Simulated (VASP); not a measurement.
A convergence study with VASP on AlN (zinc blende): one setting is varied, all else stays as given below, so the limit is that of these other settings.

```yaml
crystal:
  lattice:
    - [0.00000, 2.19000, 2.19000]
    - [2.19000, 0.00000, 2.19000]
    - [2.19000, 2.19000, 0.00000]
  atoms:
    - { symbol: Al, position: [0.00000, 0.00000, 0.00000] }
    - { symbol: N, position: [0.25000, 0.25000, 0.25000] }
```

Computed with PBE GGA, VASP's PBE PAW potentials (set 64) (plane waves; VASP). The tightest run used: 700 eV cut-off, 9×9×9 Γ-centred mesh, Gaussian smearing of 0.010 eV, potentials Al N.

Question: The settings run are ENCUT = 300; ENCUT = 400; ENCUT = 500; ENCUT = 600; ENCUT = 700. From which on does the highest Γ mode (without LO–TO splitting, so the transverse optical one) stay within 2 cm⁻¹ of the tightest run?

Answer: From ENCUT = 400 on: it is off by 1.1 there and by no more than 2 in any finer run, while ENCUT = 300 is off by 7.2.
| setting | mean ε∞ | highest Γ mode (cm⁻¹) | plane waves | difference judged (cm⁻¹) |
|---|---|---|---|---|
| ENCUT = 300 | 4.62 | 643.7 | 265 | 7.2 |
| ENCUT = 400 | 4.60 | 651.9 | 389 | 1.1 |
| ENCUT = 500 | 4.60 | 650.4 | 543 | 0.4 |
| ENCUT = 600 | 4.60 | 650.5 | 725 | 0.3 |
| ENCUT = 700 | 4.60 | 650.8 | 899 | 0.0 |

Left out are rungs that failed or repeat a setting and relaxations that didn't move; long series are thinned to 24 rows.

The compound is AlN in the zinc blende structure, a metastable form; wurtzite is the usual one. The cell was not relaxed at this level.
